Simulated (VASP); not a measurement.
Input:

```
CELL_PARAMETERS angstrom
     -1.59356     1.59356     1.59356
      1.59356    -1.59356     1.59356
      1.59356     1.59356    -1.59356
ATOMIC_POSITIONS crystal
  W  0.00000 0.00000 0.00000
```

These are PBE GGA, VASP's PBE PAW potentials (set 64) (plane waves; VASP) values and carry that method's errors. Numerical set-up: 480 eV cut-off, 14×14×14 Γ-centred mesh, first-order Methfessel-Paxton smearing of 0.10 eV, potentials W_sv.

Each row applies one change to this cell, which was relaxed at other settings and keeps the small stress of the first row; at a fixed cut-off the stress holds a Pulay part, so it need not integrate to ΔE exactly. Stress is in GPa, positive when the cell is compressed.

| change | ΔE (meV/atom) | σxx | σyy | σzz | largest shear component, with its sign (GPa) | largest force (eV/Å) |
|---|---|---|---|---|---|---|
| none | 0.0 | 0.04 | 0.04 | 0.04 | 0.00 | 0.000 |
| isotropic strain of -4.0 % | 249.6 | 47.16 | 47.16 | 47.16 | 0.00 | 0.000 |
| biaxial strain of -3.0 % in the xz plane | (withheld) | (withheld) | (withheld) | (withheld) | (withheld) | (withheld) |
| isotropic strain of -2.0 % | 60.0 | 20.69 | 20.69 | 20.69 | 0.00 | 0.000 |
| isotropic strain of +3.0 % | (withheld) | (withheld) | (withheld) | (withheld) | (withheld) | (withheld) |
| uniaxial strain of -4.0 % along x | 42.2 | 21.81 | 8.85 | 8.85 | 0.00 | 0.000 |
| isotropic strain of +2.0 % | 51.8 | -16.11 | -16.11 | -16.11 | 0.00 | 0.000 |

**Question.** Fill in the missing entries.

**Answer.** 
- isotropic strain of +3.0 %, ΔE (meV/atom): 113.4
- isotropic strain of +3.0 %, σxx: -22.56
- isotropic strain of +3.0 %, σyy: -22.56
- isotropic strain of +3.0 %, σzz: -22.56
- isotropic strain of +3.0 %, largest shear component, with its sign (GPa): 0.00
- isotropic strain of +3.0 %, largest force (eV/Å): 0.000
- biaxial strain of -3.0 % in the xz plane, ΔE (meV/atom): 66.8
- biaxial strain of -3.0 % in the xz plane, σxx: 23.46
- biaxial strain of -3.0 % in the xz plane, σyy: 15.48
- biaxial strain of -3.0 % in the xz plane, σzz: 23.46
- biaxial strain of -3.0 % in the xz plane, largest shear component, with its sign (GPa): 0.00
- biaxial strain of -3.0 % in the xz plane, largest force (eV/Å): 0.000

Failed runs are left out, and for metals the shear rows, which the mesh's noise covers.

The compound is W in the bcc structure.
